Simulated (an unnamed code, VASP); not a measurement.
## AlGa3N4 (ordered alloy, x = 0.75, built in the cubic cell of 8 atoms (invented)) in two plane-wave programs

Aim: how closely do two programs agree when they are given the same cell, functional and k mesh? The cell is generated by rule, not measured, and may not be a known phase. The cell is taken from a series of runs on this material, whose earlier steps may have relaxed, scaled, displaced or heated it; both programs get it as it stands.

Program: the unnamed code. Level of theory: plane waves, with VASP 6.6.1 beside it; r2SCAN. Results are calculated unless marked as measured.

## (1) Starting point

Symmetry: P-43m, No. 215, cubic system. The conventional cell has a = 4.465 Å, b = 4.465 Å, c = 4.465 Å, α = 90.00°, β = 90.00°, γ = 90.00°. Ga has 4 N at 1.95 Å nearest. Nearest to Al lie 4 N at 1.89 Å. Nearest to N lie 1 Al at 1.89 Å and 3 Ga at 1.95 Å. Farther neighbours and most contacts between anions are not listed.

As a file:

```xyz
8
Lattice="4.4655 0.0000 0.0000 0.0000 4.4655 0.0000 0.0000 0.0000 4.4655" Properties=species:S:1:pos:R:3 pbc="T T T"
Ga    0.0000    0.0000    2.2327
Ga    0.0000    2.2327    0.0000
Ga    2.2327    0.0000    0.0000
Al    2.2327    2.2327    2.2327
N     1.1403    1.1403    3.3252
N     1.1403    3.3252    1.1403
N     3.3252    1.1403    1.1403
N     3.3252    3.3252    3.3252
```

## (2) the unnamed code: relaxation of cell and atoms, r2SCAN

The unnamed code runs on its PAW soft_1 files.

The relaxed volume is the usual yardstick between codes: in a stiff, nearly cubic crystal its relative difference is about their pressure difference at one cell divided by the bulk modulus.

Contents of input.yaml:

```yaml
crystal:
  lattice:
    - [4.46545065, 0.0, 0.0]
    - [0.0, 4.46545065, 0.0]
    - [0.0, 0.0, 4.46545065]
  atoms:
    - { symbol: Ga, position: [0.0, 0.0, 0.5] }
    - { symbol: Ga, position: [0.0, 0.5, 0.0] }
    - { symbol: Ga, position: [0.5, 0.0, 0.0] }
    - { symbol: Al, position: [0.5, 0.5, 0.5] }
    - { symbol: "N", position: [0.2553517407, 0.2553517407, 0.7446482593] }
    - { symbol: "N", position: [0.2553517407, 0.7446482593, 0.2553517407] }
    - { symbol: "N", position: [0.7446482593, 0.2553517407, 0.2553517407] }
    - { symbol: "N", position: [0.7446482593, 0.7446482593, 0.7446482593] }
kpoints:
  mp_grid: { grid: [4, 4, 4] }
hamiltonian:
  xc: r2scan
  pseudopotentials: { kind: paw, paw: { folder: soft_1 } }
scf:
  occupations: { method: fixed }
output:
  forces: true
  stress: true
  eigenvalues: true
basis:
  ecutwfc: 600.0
relax:
  adjacent_minimum: "off"
  f_tol: 0.001
  max_steps: 60
  cell: { stress_tol: 0.01 }
```

On the command line:

```sh
dft run input.yaml --threads 4 --pin off --max-ram 9216MiB --backend cpu --events-out ev --progress --plain --runs-dir out
```

Numbers of over 12 decimals in the logs are rounded to 6 here.

What it wrote:

```text
Engine: dft, x86_64-unknown-linux-gnu
Pseudopotentials: kind: paw
Pseudopotential: Ga, paw, valence charge 13, recommended cutoff 500 eV (meta_gga), soft_1/Ga.paw
Pseudopotential: Al, paw, valence charge 3, recommended cutoff 500 eV (meta_gga), soft_1/Al.paw
Pseudopotential: N, paw, valence charge 5, recommended cutoff 500 eV (meta_gga), soft_1/N.paw
Functional definition: r2SCAN
  parameter k0 = 0.174
  parameter k1 = 0.065
  parameter a1 = 4.9479
  exchange = r2scan_x(k0 = k0, k1 = k1, a1 = a1)
  correlation = r2scan_c
Crystal: 8 atoms, lattice volume = 89.042 Å³
Basis set: ecut = 600 eV, 2945 PW (Γ), exchange–correlation on 144×144×144 points (64 copies of the dense FFT grid, shifted against one another)
Bands: 39, of which v1, the nominal top of the filled ones, is band 31 counted from 1 (30 counted from 0)
Symmetry: 24 space group operations
Space group: P-43m (ITA 215), of the structure as read, at distance tolerance 4.5e-5 Å
k-points: 10 of 64 (time reversal used)
Non-local potential: Ga, projectors of the file, l = 0: 2, l = 1: 2, l = 2: 3, l = 3: 1
Non-local potential: Al, projectors of the file, l = 0: 2, l = 1: 2, l = 2: 1
Non-local potential: N, projectors of the file, l = 0: 2, l = 1: 2, l = 2: 1
PAW form: soft (Blöchl's): semilocal exchange-correlation on the pseudo side does not see the compensation charge
PAW frozen core: Ga, regenerated for the run's functional (the file was generated under x = pbe(κ = 0.804, μ = 0.219515), c = pbe(β = 0.066725))
PAW frozen core: Al, regenerated for the run's functional (the file was generated under x = pbe(κ = 0.804, μ = 0.219515), c = pbe(β = 0.066725))
PAW frozen core: N, regenerated for the run's functional (the file was generated under x = pbe(κ = 0.804, μ = 0.219515), c = pbe(β = 0.066725))
PAW one-centre angular grid: Ga, 590 points (default); XC on 160 Gauss nodes
PAW one-centre angular grid: Al, 302 points (default); XC on 160 Gauss nodes
PAW one-centre angular grid: N, 302 points (default); XC on 160 Gauss nodes
Initial density: superposition of atomic densities (chi_scale 0.1, normalization cell, long waves kept (reshape's long-wave potential 0.04 eV rms))
Initial wavefunctions: pseudopotential atomic-orbital guess
Functional: x = r2scan, c = r2scan; τ floored in thin density (d = 2e-4 eV/Å³)
SCF iter   1: F=—  HF=-13459.920061 eV  |F-HF|=—  |Δ(HF+E_count)|=         —  Δρ=1.22e-1  dr2=1.15e1  dr2_τ=1.32e0  ethr=3.10e-3  ⟨swp⟩=4.5  Hψ=1268  notcnv=0  defer=49
preconditioner: auto → Resta (q_TF=auto, 2.569 Å⁻¹)  ε∞=4.0  [insulator: Δε(μ)=3.425 eV  Ē_g=17.764 eV  n_scr=26 (ndim 8)  ℏωp=31.0 eV  f_vac=0.000  ε∞_Penn≈4.0]
SCF iter   2: F=—  HF=-13457.393592 eV  |F-HF|=—  |Δ(HF+E_count)|=    2.53e0  Δρ=5.22e-2  dr2=1.42e0  dr2_τ=1.86e-1  ethr=3.10e-3  ⟨swp⟩=2.9  Hψ=852  notcnv=0  defer=51
SCF iter   3: F=—  HF=-13457.571149 eV  |F-HF|=—  |Δ(HF+E_count)|=   1.78e-1  Δρ=1.94e-2  dr2=2.50e-1  dr2_τ=1.64e-2  ethr=2.28e-3  ⟨swp⟩=2.0  Hψ=386  notcnv=0  defer=51
SCF iter   4: F=—  HF=-13457.565121 eV  |F-HF|=—  |Δ(HF+E_count)|=   6.03e-3  Δρ=3.62e-3  dr2=6.83e-3  dr2_τ=5.58e-4  ethr=4.04e-4  ⟨swp⟩=2.6  Hψ=619  notcnv=0  defer=51
SCF iter   5: F=—  HF=-13457.571487 eV  |F-HF|=—  |Δ(HF+E_count)|=   6.37e-3  Δρ=2.32e-3  dr2=3.03e-3  dr2_τ=1.09e-4  ethr=1.10e-5  ⟨swp⟩=2.2  Hψ=693  notcnv=0  defer=53
SCF iter   6: F=—  HF=-13457.568508 eV  |F-HF|=—  |Δ(HF+E_count)|=   2.98e-3  Δρ=4.54e-4  dr2=2.23e-4  dr2_τ=9.61e-6  ethr=4.89e-6  ⟨swp⟩=2.0  Hψ=690  notcnv=0  defer=54
SCF iter   7: F=—  HF=-13457.568515 eV  |F-HF|=—  |Δ(HF+E_count)|=   7.95e-6  Δρ=1.30e-4  dr2=1.57e-5  dr2_τ=7.67e-7  ethr=3.59e-7  ⟨swp⟩=2.2  Hψ=655  notcnv=0  defer=53
SCF iter   8: F=—  HF=-13457.568519 eV  |F-HF|=—  |Δ(HF+E_count)|=   3.34e-6  Δρ=1.78e-5  dr2=2.61e-7  dr2_τ=1.21e-8  ethr=2.53e-8  ⟨swp⟩=2.2  Hψ=635  notcnv=0  defer=34
SCF iter   9: F=-13457.568519 eV  HF=-13457.568519 eV  |F-HF|=4.48e-9  |Δ(HF+E_count)|=   1.11e-7  Δρ=4.12e-6  dr2=9.17e-9  dr2_τ=2.88e-10  ethr=1.61e-10  ⟨swp⟩=11.4  Hψ=1891  notcnv=0
SCF 1 converged in 9 iterations: F = -13457.568519 eV  dr2 = 9.17e-9
  greatest PAW one-centre occupation: 0.994 electrons in one spin orbital (limit 2), on the Ga atom at site 2 (counted from 0), in its partial waves of l = 2
relax step   1: F+E_penalty+E_count = -13457.56851894 eV  Δ(F+E_penalty+E_count) = +0.000e0 eV  max|allowed force component| = 3.531e-4 eV/Å  Δτ_max = 0.0000 Å  P = -0.019 GPa  Ω = 89.042 Å³  (9 SCF iters, dr2 threshold 1.00e-7 eV, accepted)
[...]
relax step   2: F+E_penalty+E_count = -13457.56852056 eV  Δ(F+E_penalty+E_count) = -1.624e-6 eV  max|allowed force component| = 2.096e-4 eV/Å  Δτ_max = 0.0000 Å  P = -0.008 GPa  Ω = 89.037 Å³  energy of the carried Pulay correction = +1.211e-6 eV  (4 SCF iters, dr2 threshold 8.56e-10 eV, accepted)
[...]
relax step   3: F+E_penalty+E_count = -13457.56852056 eV  Δ(F+E_penalty+E_count) = -4.802e-10 eV  max|allowed force component| = 2.086e-4 eV/Å  Δτ_max = 0.0000 Å  P = -0.008 GPa  Ω = 89.037 Å³  stress off target by 7.53e-3 GPa  SCF on the basis re-selected at this cell (its energy is not comparable with the rows above)  (5 SCF iters)
basis re-selected at this cell: Δ(F+E_penalty+E_count) = -4.802e-10 eV, ΔP = +0.000 GPa vs the last step (what re-selecting the basis moved, of the pressure what is left beyond the Pulay correction that the steps carried, after the strain that the cell walked since its last selection, with what the two solves' SCF thresholds leave and, on support functions, any second-order correction that the steps lacked; it is no  [...]
SCF converged after 5 iterations
Free energy (F): -13457.568521 eV
Harris-Foulkes:  -13457.568521 eV  (|F-HF|=7.28e-12)
Internal energy: -13457.568521 eV  (E = F + TS)
E sigma→0 (E₀):  -13457.568521 eV
Fermi energy:    8.771414 eV
--- Per-component energies (eV) ---
  E_band       = -46.342996
  E_kinetic    = 879.053564
  E_local      = -4893.977316  (includes V_loc(G=0)·N_el)
  E_nonlocal   = -114.948971
  E_hartree    = 2987.279364
  E_xc         = -443.822555
  E_vxc        = -537.919608  (∫ρ·V_xc dr)
  E_paw        = -7029.913524  (= ΣΔE_a)
  E_vpaw       = -1382.314113  (= ΣTr[D̂ρ^β])
  E_aug_tail   = 0.000021  (compensation charges beyond the density's cutoff)
  E_vtau       = 29.204704  (kinetic-family band-sum trace: ∫τ·v_τ [+ j·A + Jᵃ·Aᵃ] dr)
  E_ewald      = -4839.101540
  E_core_change = -2.137563  (= ΣΔE_core)
  E_smearing   = -0.000000  (= −TS)
  E_closure    = 0.000000  (closes the sum)
  Σ components = -13457.568521   (vs F -13457.568521, Δ=0.00e0)
--- Forces (eV/Å), atoms counted from 1 ---
  atom   1  Ga     0.00000000     0.00000000     0.00000000
  atom   2  Ga    -0.00000000    -0.00000000     0.00000000
  atom   3  Ga     0.00000000    -0.00000000     0.00000000
  atom   4  Al     0.00000000    -0.00000000    -0.00000000
  atom   5  N      0.00020858     0.00020858    -0.00020858
  atom   6  N      0.00020858    -0.00020858     0.00020858
  atom   7  N     -0.00020858     0.00020858     0.00020858
  atom   8  N     -0.00020858    -0.00020858    -0.00020858
  max |Σ_I F_I| component: 4.45e-17 eV/Å
--- Stress (GPa, compression-positive) ---
       -0.007528       0.000000      -0.000000
        0.000000      -0.007528       0.000000
       -0.000000       0.000000      -0.007528
  P = ⅓ Tr σ = -0.0075 GPa (-0.075 kbar)
--- Band table (eV; the first three rows and the last of 10) ---
  k-point 0: bands = [... 27 lower, 6.2558, 8.7714, 8.7714, 8.7714, 11.5878, 12.6954, 12.6954, 12.6954, ... 4 higher]
  k-point 1: bands = [... 27 lower, 6.5588, 7.4635, 8.3553, 8.3553, 12.9486, 13.3881, 13.9254, 13.9254, ... 4 higher]
  k-point 2: bands = [... 27 lower, 7.2438, 7.2438, 7.5615, 7.5615, 14.2218, 14.3293, 15.5619, 15.5619, ... 4 higher]
  k-point 9: bands = [... 27 lower, 8.0152, 8.0837, 8.0837, 8.0837, 14.3633, 14.3633, 14.3633, 15.7001, ... 4 higher]
--- Relaxed structure (2 steps of the walk, 2 accepted, 1 SCFs on fresh bases) ---
  F+E_penalty+E_count = -13457.56852056 eV   max|allowed force component| = 2.086e-4 eV/Å   (the final SCF, on the basis selected at the relaxed cell)
  cell:  # Å, volume = 89.0373 Å³
    - [4.465369, 0, 0]
    - [0, 4.465369, 0]
    - [0, 0, 4.465369]
  atoms:
    - { symbol: Ga, position: [0, 0, 0.5] }
    - { symbol: Ga, position: [0, 0.5, 0] }
    - { symbol: Ga, position: [0.5, 0, 0] }
    - { symbol: Al, position: [0.5, 0.5, 0.5] }
    - { symbol: N, position: [0.255353, 0.255353, 0.744647] }
    - { symbol: N, position: [0.255353, 0.744647, 0.255353] }
    - { symbol: N, position: [0.744647, 0.255353, 0.255353] }
    - { symbol: N, position: [0.744647, 0.744647, 0.744647] }
```

It took 38 s on 4 threads of Intel Xeon at 2.50GHz (Skylake/Cascade Lake), shared host; peak memory 0.6 GiB.

[end of part 1 of 2]

[Lines on the potential files, build, host, timing and source positions are cut from VASP's logs without a mark.]

[Logs are printed without paths, hosts, clocks, repeated set-up lines and the standing remarks that a program may print on its own settings, such as how far it seeks lower states.]

[Hosts, paths, dates, database ids (printed as entryN), source tags and the programs' standing remarks are cut or masked in the printed files.]

[VASP runs that did not converge can be left out without a line of their own.]
